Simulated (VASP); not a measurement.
Method: AM05 GGA, VASP's PBE PAW potentials (set 64) (plane waves; VASP 6.6.1).

A VASP calculation is set up with these files.

POSCAR:
```
EuO
1
    0.0000000000     2.5700000000     2.5700000000
    2.5700000000     0.0000000000     2.5700000000
    2.5700000000     2.5700000000     0.0000000000
Eu O
1 1
Direct
  0.0000000000   0.0000000000   0.0000000000
  0.5000000000   0.5000000000   0.5000000000
```

**KPOINTS**
```
K-points
0
G
 8 8 8
0 0 0
```

### INCAR
```
! general
SYSTEM  = EuO
PREC    = Accurate
ENCUT   = 520
LREAL   = .False.
LASPH   = .True.

! electronic loop
EDIFF   = 1E-6
NELM    = 100
ALGO    = Normal
LMAXMIX = 6

! smearing
ISMEAR  = 0
SIGMA   = 0.05

! functional
GGA     = AM

! ions
IBRION  = 2
NSW     = 60
ISIF    = 3
EDIFFG  = -0.01

! output
LWAVE   = .False.
LCHARG  = .False.
```

POTCAR, in this order: Eu_2 O (PBE.64 set). Program: vasp_std.

What VASP printed:

### OSZICAR
```
       N       E                     dE             d eps       ncg     rms          rms(c)
DAV:   1     0.999200001303E+02    0.99920E+02   -0.63608E+03   654   0.121E+03
DAV:   2    -0.501135581042E+01   -0.10493E+03   -0.98927E+02   970   0.343E+02
DAV:   3    -0.148428856302E+02   -0.98315E+01   -0.97144E+01   995   0.993E+01
DAV:   4    -0.149957709434E+02   -0.15289E+00   -0.15250E+00  1013   0.112E+01
DAV:   5    -0.149968283862E+02   -0.10574E-02   -0.10571E-02   947   0.798E-01    0.138E+01
DAV:   6    -0.134787134158E+02    0.15181E+01   -0.11921E+01  1000   0.268E+01    0.141E+01
DAV:   7    -0.133544825865E+02    0.12423E+00   -0.66493E-01  1003   0.719E+00    0.829E+00
DAV:   8    -0.133618711018E+02   -0.73885E-02   -0.85279E-02   982   0.399E+00    0.585E-01
DAV:   9    -0.133615854413E+02    0.28566E-03   -0.31304E-03   832   0.578E-01    0.105E-01
DAV:  10    -0.133621500878E+02   -0.56465E-03   -0.83456E-04   922   0.322E-01    0.938E-02
DAV:  11    -0.133621854585E+02   -0.35371E-04   -0.80684E-05   982   0.113E-01    0.348E-02
DAV:  12    -0.133621942706E+02   -0.88121E-05   -0.15299E-05   727   0.345E-02    0.256E-03
DAV:  13    -0.133621942969E+02   -0.26305E-07   -0.23884E-07   621   0.583E-03
   1 F= -.13362194E+02 E0= -.13362194E+02  d E =-.133622E+02
       N       E                     dE             d eps       ncg     rms          rms(c)
DAV:   1    -0.164738918525E+02   -0.31117E+01   -0.58685E+01   871   0.849E+01    0.196E+01
DAV:   2    -0.140968152441E+02    0.23771E+01   -0.16363E+01   959   0.315E+01    0.370E+00
DAV:   3    -0.136625215075E+02    0.43429E+00   -0.13938E+00   991   0.141E+01    0.339E+00
DAV:   4    -0.135233474254E+02    0.13917E+00   -0.31842E-01   971   0.878E+00    0.189E+00
DAV:   5    -0.135212712421E+02    0.20762E-02   -0.62606E-02   974   0.235E+00    0.392E-01
DAV:   6    -0.135195338136E+02    0.17374E-02   -0.12538E-02   998   0.125E+00    0.636E-02
DAV:   7    -0.135195575674E+02   -0.23754E-04   -0.26220E-04   757   0.174E-01    0.352E-02
DAV:   8    -0.135195605365E+02   -0.29691E-05   -0.19123E-05   962   0.395E-02    0.129E-02
DAV:   9    -0.135195598028E+02    0.73375E-06   -0.60145E-07   409   0.792E-03
   2 F= -.13519560E+02 E0= -.13519560E+02  d E =-.157366E+00
       N       E                     dE             d eps       ncg     rms          rms(c)
DAV:   1    -0.137798523121E+02   -0.26029E+00   -0.43815E+00   883   0.226E+01    0.552E+00
DAV:   2    -0.135949452064E+02    0.18491E+00   -0.11672E+00   936   0.880E+00    0.112E+00
DAV:   3    -0.135655530325E+02    0.29392E-01   -0.11315E-01   971   0.401E+00    0.119E+00
DAV:   4    -0.135552793364E+02    0.10274E-01   -0.23666E-02   956   0.219E+00    0.419E-01
DAV:   5    -0.135552315447E+02    0.47792E-04   -0.82976E-04   840   0.298E-01    0.112E-01
DAV:   6    -0.135552292273E+02    0.23174E-05   -0.58641E-05   987   0.955E-02    0.141E-02
DAV:   7    -0.135552292615E+02   -0.34252E-07   -0.56125E-06   976   0.243E-02
   3 F= -.13555229E+02 E0= -.13555229E+02  d E =-.193035E+00
```

### OUTCAR
```
------------------------ aborting loop because EDIFF is reached ----------------------------------------
  FORCE on cell =-STRESS in cart. coord.  units (eV):
  Direction    XX          YY          ZZ          XY          YZ          ZX
  --------------------------------------------------------------------------------------
  Total        0.0041735      0.0041735      0.0041735      0.0000000      0.0000000      0.0000000
  in kB        0.2264084      0.2264084      0.2264084      0.0000000      0.0000000      0.0000000
  external PRESSURE =       0.2264084 kB  Pullay stress =       0.0000000 kB
  volume of cell :       29.53
      direct lattice vectors                 reciprocal lattice vectors
     0.000000000  2.453372653  2.453372653    -0.203801082  0.203801082  0.203801082
     2.453372653  0.000000000  2.453372653     0.203801082 -0.203801082  0.203801082
     2.453372653  2.453372653  0.000000000     0.203801082  0.203801082 -0.203801082
  FREE ENERGIE OF THE ION-ELECTRON SYSTEM (eV)
  ---------------------------------------------------
  free  energy   TOTEN  =       -13.5552292615 eV

  energy  without entropy=      -13.5552292615  energy(sigma->0) =      -13.55522926

 reached required accuracy - stopping structural energy minimisation
```
(Selected blocks of OUTCAR.)

CONTCAR:
```
EuO
   1.00000000000000
     0.0000000000000000    2.4533726529675524    2.4533726529675524
     2.4533726529675524    0.0000000000000000    2.4533726529675524
     2.4533726529675524    2.4533726529675524    0.0000000000000000
  Eu              O
     1     1
Direct
     0.0000000000000000    0.0000000000000000    0.0000000000000000
     0.5000000000000000    0.5000000000000000    0.5000000000000000
```

The 4f electrons are frozen in the core of the lanthanide potential, so 4f levels, which can set the real gap, and their magnetism are missing. Energy and stress use the plane-wave basis of the starting cell.

The compound is EuO in the rock salt structure. This run relaxes it. Symmetry was kept, so distortions that lower it aren't found.
